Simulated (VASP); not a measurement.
# SnO2 (P4_2/mnm) in VASP: single point with LDA

Aim: the single point of SnO2 with LDA.

Everything below comes from runs of VASP 6.6.1. Logs are shortened: lines on timing, memory, paths and dates and some standing lists are left out, and cuts for length are marked.

## (1) The cell of the first run

Symmetry: P4_2/mnm, No. 136, tetragonal system. The conventional cell has a = 4.720 Å, b = 4.720 Å, c = 3.189 Å, α = 90.00°, β = 90.00°, γ = 90.00°. Sn (site symmetry mmm) has 6 O at 2.04 to 2.05 Å within 2.7 Å. O (site symmetry m2m) has 3 Sn at 2.04 to 2.05 Å and 1 O at 2.59 Å within 2.7 Å.

## (2) Single point, LDA

The input, INCAR:

```
PREC     = Accurate       # precision mode
ENCUT    = 520            # plane-wave cutoff, eV
EDIFF    = 1E-7           # SCF threshold, eV
ISMEAR   = 0              # smearing method
SIGMA    = 0.01           # smearing width, eV
LREAL    = Auto         
LASPH    = True           # aspherical terms in the spheres
NELM     = 80             # most SCF steps
ALGO     = Normal         # electronic algorithm
ISIF     = 2              # what is computed and relaxed
LWAVE    = False          # write WAVECAR
LCHARG   = False          # write CHGCAR
NBANDS   = 93             # bands
LUSENCCL = False
```

The input, KPOINTS:

```
regular mesh
0
Gamma
  4 4 2
```

The input, POSCAR:

```
SnO2
1.0
    4.7200436084      0.0000000000      0.0000000000
    0.0000000000      4.7200436084      0.0000000000
    0.0000000000      0.0000000000      9.5659776844
Sn O
6 12
Direct
    0.0000000000      0.0000000000      0.0000000000
    0.0000000000      0.0000000000      0.3333333333
    0.0000000000      0.0000000000      0.6666666667
    0.5000000000      0.5000000000      0.1666666667
    0.5000000000      0.5000000000      0.5000000000
    0.5000000000      0.5000000000      0.8333333333
    0.3060753697      0.3060753697      0.0000000000
    0.3060753697      0.3060753697      0.3333333333
    0.3060753697      0.3060753697      0.6666666667
    0.1939246303      0.8060753697      0.1666666667
    0.1939246303      0.8060753697      0.5000000000
    0.1939246303      0.8060753697      0.8333333333
    0.6939246303      0.6939246303      0.0000000000
    0.6939246303      0.6939246303      0.3333333333
    0.6939246303      0.6939246303      0.6666666667
    0.8060753697      0.1939246303      0.1666666667
    0.8060753697      0.1939246303      0.5000000000
    0.8060753697      0.1939246303      0.8333333333
```

Potentials or basis: VASP PAW LDA potentials, release 64 (Sn_d, O).

The run is started by

```bash
> cat potpaw_LDA.64/Sn_d/POTCAR potpaw_LDA.64/O/POTCAR > POTCAR
> mpirun -np 1 vasp_std > vasp.out
```

OUTCAR:

```text
PREC = Accurate
   ENCUT = 520
   EDIFF = 1E-7
   ISMEAR = 0
   LREAL = Auto
   LASPH = True
   NELM = 80
   ISIF = 2

 ion  position               nearest neighbor table
   1  0.000  0.000  0.000-   7 2.04  13 2.04  12 2.05  10 2.05  16 2.05  18 2.05   2 3.19   3 3.19
                             4 3.70   6 3.70   4 3.70   6 3.70   4 3.70   6 3.70   4 3.70   6 3.70
   2  0.000  0.000  0.333-   8 2.04  14 2.04  10 2.05  16 2.05  11 2.05  17 2.05   1 3.19   3 3.19
                             4 3.70   4 3.70   4 3.70   4 3.70   5 3.70   5 3.70   5 3.70   5 3.70
   3  0.000  0.000  0.667-   9 2.04  15 2.04  12 2.05  18 2.05  17 2.05  11 2.05   1 3.19   2 3.19
                             6 3.70   6 3.70   6 3.70   6 3.70   5 3.70   5 3.70   5 3.70   5 3.70
   4  0.500  0.500  0.167-  10 2.04  16 2.04  14 2.05   8 2.05   7 2.05  13 2.05   5 3.19   6 3.19
                             2 3.70   2 3.70   2 3.70   2 3.70   1 3.70   1 3.70   1 3.70   1 3.70
   5  0.500  0.500  0.500-  11 2.04  17 2.04   8 2.05  14 2.05  15 2.05   9 2.05   4 3.19   6 3.19
                             2 3.70   3 3.70   2 3.70   3 3.70   2 3.70   3 3.70   2 3.70   3 3.70
   6  0.500  0.500  0.833-  12 2.04  18 2.04  15 2.05   9 2.05   7 2.05  13 2.05   5 3.19   4 3.19
                             3 3.70   3 3.70   3 3.70   3 3.70   1 3.70   1 3.70   1 3.70   1 3.70
   7  0.306  0.306  0.000-   1 2.04   4 2.05   6 2.05
   8  0.306  0.306  0.333-   2 2.04   4 2.05   5 2.05
   9  0.306  0.306  0.667-   3 2.04   6 2.05   5 2.05
  10  0.194  0.806  0.167-   4 2.04   2 2.05   1 2.05
  11  0.194  0.806  0.500-   5 2.04   3 2.05   2 2.05
[... 14 lines left out ...]
 A1 = (   4.7200436084,   0.0000000000,   0.0000000000)
 A2 = (   0.0000000000,   4.7200436084,   0.0000000000)
 A3 = (   0.0000000000,   0.0000000000,   9.5659776844)

Analysis of symmetry for initial positions (statically):
=====================================================================
 Subroutine PRICEL returns following result:

  LATTYP: Found a simple tetragonal cell.
 ALAT       =     4.7200436084
 C/A-ratio  =     0.6755571542

  Lattice vectors:

 A1 = (   4.7200436084,   0.0000000000,   0.0000000000)
 A2 = (   0.0000000000,   4.7200436084,   0.0000000000)
 A3 = (   0.0000000000,   0.0000000000,   3.1886592278)

   3 primitive cells build up your supercell.

 Routine SETGRP: Setting up the symmetry group for a
 simple tetragonal supercell.

 Subroutine GETGRP returns: Found 16 space group operations
 (whereof  8 operations were pure point group operations)
 out of a pool of 16 trial point group operations.

The static configuration has the point symmetry D_2h.
 The point group associated with its full space group is D_4h.

Analysis of symmetry for dynamics (positions and initial velocities):
[... 128 lines left out ...]
   PSTRESS=    0.0 pullay stress
   NELECT =     156.0000    total number of electrons
   NUPDOWN=      -1.0000    fix difference up-down
   EMIN   =  10.00;   EMAX   =-10.00  energy-range for DOS
   EFERMI =   0.00;   METHOD = LEGACY
   ISMEAR =     0;   SIGMA  =   0.01  broadening in eV -4-tet -1-fermi 0-gaus
   EFERMI_NEDOS =   21; number of points for ismear=-14 and -15
   IALGO  =     38    algorithm
   IMIX   =      4    mixing-type and parameters
     AMIX     =   0.40;   BMIX     =  1.00
     AMIX_MAG =   1.60;   BMIX_MAG =  1.00
  volume/ion in A,a.u.               =      11.84        79.90
  Fermi-wavevector in a.u.,A,eV,Ry     =   1.475398  2.788098 29.617158  2.176800
  Thomas-Fermi vector in A             =   2.590052
   LORBIT       =      0    0 simple, 1 ext, 2 COOP (PROOUT), +10 PAW based schemes
   GGA     = CA    functional components
   LHFCALC =     F    Hartree Fock is set to
   AEXX    =    0.0000 exact exchange contribution
   IVDW    =     0    specifies the selected vdW correction
   LEPSILON=     F    determine dielectric tensor
   LRPA    =     F    only Hartree local field effects (RPA)
 non-spin polarized calculation
 Gauss-broadening in eV      SIGMA  =   0.01
  energy-cutoff  :      520.00
  volume of cell :      213.12
 maximum number of plane-waves:      5787
 NGX is ok and might be reduce to    36
   NGX = 17   NGY = 17   NGZ = 35

 number of electron     155.9999959 magnetization

 Free energy of the ion-electron system (eV)
  ---------------------------------------------------
  ext. energy  EPLUGINS =         0.00000000
  ---------------------------------------------------
  free energy    TOTEN  =      -126.83663331 eV

  energy without entropy =     -126.83663331  energy(sigma->0) =     -126.83663331

 E-fermi :   6.0137     XC(G=0): -11.8389

 val. band max:        5.9531121370   @ k =   0.0000   0.0000   0.0000
 cond. band min:       7.1665859080   @ k =   0.0000   0.0000   0.0000
 fundamental gap:      1.2134737710
 Fermi energy:         6.0137200194

 k-point     1 :       0.0000    0.0000    0.0000
  band No.  band energies     occupation
      1     -15.0683      2.00000
      2     -14.6323      2.00000
      3     -14.6323      2.00000
      4     -14.6216      2.00000
      5     -14.6216      2.00000
      6     -14.6216      2.00000
[... 1105 lines left out ...]
     89      14.6044      0.00000
     90      14.6044      0.00000
 [bands above 90 left out]

------------------------ aborting loop because EDIFF is reached ----------------------------------------

  FORCE on cell =-STRESS in cart. coord.  units (eV):
  Direction    XX          YY          ZZ          XY          YZ          ZX
  --------------------------------------------------------------------------------------
  -------------------------------------------------------------------------------------
  Total        1.5398544      1.5398544      2.3771037     -0.0000000      0.0000000      0.0000000
  in kB       11.5762757     11.5762757     17.8705252     -0.0000000      0.0000000      0.0000000
  external PRESSURE =      13.6743589 kB  Pullay stress =       0.0000000 kB

 VOLUME and BASIS-vectors are now :
 -----------------------------------------------------------------------------
  energy-cutoff  :      520.00
  volume of cell :      213.12
      direct lattice vectors                 reciprocal lattice vectors
     4.720043608  0.000000000  0.000000000     0.211862449  0.000000000  0.000000000
     0.000000000  4.720043608  0.000000000     0.000000000  0.211862449  0.000000000
     0.000000000  0.000000000  9.565977684     0.000000000  0.000000000  0.104537145

 POSITION                                       TOTAL-FORCE (eV/Angst)
 -----------------------------------------------------------------------------------
      0.00000      0.00000      0.00000        -0.000000      0.000000     -0.000000
      0.00000      0.00000      3.18866        -0.000000      0.000000     -0.000000
      0.00000      0.00000      6.37732        -0.000000      0.000000     -0.000000
      2.36002      2.36002      1.59433         0.000000      0.000000     -0.000000
      2.36002      2.36002      4.78299         0.000000      0.000000     -0.000000
      2.36002      2.36002      7.97165         0.000000      0.000000      0.000000
[... 10 lines left out ...]
      3.80471      0.91533      4.78299        -0.021103      0.021103     -0.000000
      3.80471      0.91533      7.97165        -0.021103      0.021103      0.000000
 -----------------------------------------------------------------------------------
    total drift:                                0.000000      0.000000     -0.000000

  FREE ENERGIE OF THE ION-ELECTRON SYSTEM (eV)
  ---------------------------------------------------
  free  energy   TOTEN  =      -126.8366333085 eV

  energy  without entropy=     -126.8366333085  energy(sigma->0) =     -126.83663331
```

OSZICAR:

```text
N       E                     dE             d eps       ncg     rms          rms(c)
DAV:   1     0.272147539029E+04    0.27215E+04   -0.68591E+04  2527   0.268E+03
DAV:   2     0.521662593428E+03   -0.21998E+04   -0.20944E+04  2288   0.838E+02
DAV:   3    -0.845939891433E+02   -0.60626E+03   -0.58703E+03  2448   0.313E+02
DAV:   4    -0.143250032768E+03   -0.58656E+02   -0.57797E+02  2672   0.109E+02
DAV:   5    -0.145299148218E+03   -0.20491E+01   -0.20352E+01  2608   0.205E+01    0.272E+01
DAV:   6    -0.126859471951E+03    0.18440E+02   -0.67254E+01  3408   0.708E+01    0.102E+01
DAV:   7    -0.127111443397E+03   -0.25197E+00   -0.75686E+00  2464   0.923E+00    0.585E+00
DAV:   8    -0.126901885744E+03    0.20956E+00   -0.11589E+00  3184   0.648E+00    0.148E+00
DAV:   9    -0.126836843828E+03    0.65042E-01   -0.36153E-01  3328   0.505E+00    0.333E-01
DAV:  10    -0.126836554890E+03    0.28894E-03   -0.27304E-02  3160   0.103E+00    0.970E-02
DAV:  11    -0.126836624230E+03   -0.69340E-04   -0.22308E-03  3240   0.380E-01    0.295E-02
DAV:  12    -0.126836655005E+03   -0.30775E-04   -0.27161E-04  2920   0.848E-02    0.338E-02
DAV:  13    -0.126836632149E+03    0.22856E-04   -0.93365E-05  3144   0.876E-02    0.396E-03
DAV:  14    -0.126836633274E+03   -0.11253E-05   -0.11765E-05  2448   0.133E-02    0.295E-03
DAV:  15    -0.126836633309E+03   -0.34607E-07   -0.51131E-07  2315   0.324E-03
   1 F= -.12683663E+03 E0= -.12683663E+03  d E =-.196458E-19
```

stdout:

```text
[vt-gpu-o5-0:10608] opal_ifinit: socket() failed with errno=97
 Offloading initialized ...    1 GPUs detected
 POSCAR found type information on POSCAR SnO
 POSCAR found :  2 types and      18 ions
 scaLAPACK will be used selectively (only on CPU)
 LDA part: xc-table for (Slater(with rela. corr.)+CA(PZ))
 , standard interpolation
 POSCAR, INCAR and KPOINTS ok, starting setup
 FFT: planning ... GRIDC
 FFT: planning ... GRID_SOFT
 FFT: planning ... GRID
 WAVECAR not read
 entering main loop
```

Wall time 2.7 min (1 × NVIDIA H100 80GB with 1 thread of Intel Xeon Platinum 8481C at 2.70GHz (Sapphire Rapids), shared host); peak memory 1.3 GiB.

What came out:

| Item | Value |
| --- | --- |
| Free energy | -126.8366 eV |
| Pressure | 1.4 GPa |
| Largest force | 0.030 eV/Å |
| Band gap on the k mesh | 1.21 eV |

Forces on the atoms (eV/Å):
```
Sn   0.000  0.000  0.000
Sn   0.000  0.000  0.000
Sn   0.000  0.000  0.000
Sn   0.000  0.000  0.000
Sn   0.000  0.000  0.000
Sn   0.000  0.000  0.000
O   -0.021 -0.021  0.000
O   -0.021 -0.021  0.000
O   -0.021 -0.021  0.000
O    0.021 -0.021  0.000
O    0.021 -0.021  0.000
O    0.021 -0.021  0.000
O    0.021  0.021  0.000
O    0.021  0.021  0.000
O    0.021  0.021  0.000
O   -0.021  0.021  0.000
O   -0.021  0.021  0.000
O   -0.021  0.021  0.000
```

Levels at points of the mesh, in eV from the valence-band top:
| k point | band 74 | band 75 | band 76 | band 77 | band 78 | band 79 | band 80 | band 81 | band 82 | band 83 |
| --- | --- | --- | --- | --- | --- | --- | --- | --- | --- | --- |
| (0.00, 0.00, 0.00) | -0.89 | -0.89 | -0.81 | -0.81 | 0.00 | 1.21 | 4.72 | 4.72 | 5.97 | 6.08 |
| (0.50, 0.00, 0.00) | -0.87 | -0.87 | -0.87 | -0.65 | -0.65 | 4.37 | 4.37 | 5.96 | 5.96 | 5.96 |
| (0.50, 0.50, 0.00) | -0.90 | -0.87 | -0.87 | -0.87 | -0.87 | 4.76 | 4.76 | 4.95 | 4.95 | 4.95 |
| (0.00, 0.00, 0.50) | -0.79 | -0.79 | -0.79 | -0.24 | -0.24 | 2.69 | 2.69 | 6.09 | 6.09 | 6.49 |
| (0.50, 0.00, 0.50) | -0.76 | -0.76 | -0.76 | -0.72 | -0.72 | 4.98 | 4.98 | 4.98 | 4.98 | 6.38 |
| (0.50, 0.50, 0.50) | -0.90 | -0.90 | -0.90 | -0.85 | -0.85 | 4.74 | 4.74 | 4.99 | 4.99 | 4.99 |

Caveat: spin-orbit coupling is left out, which moves the levels of the heavy elements.
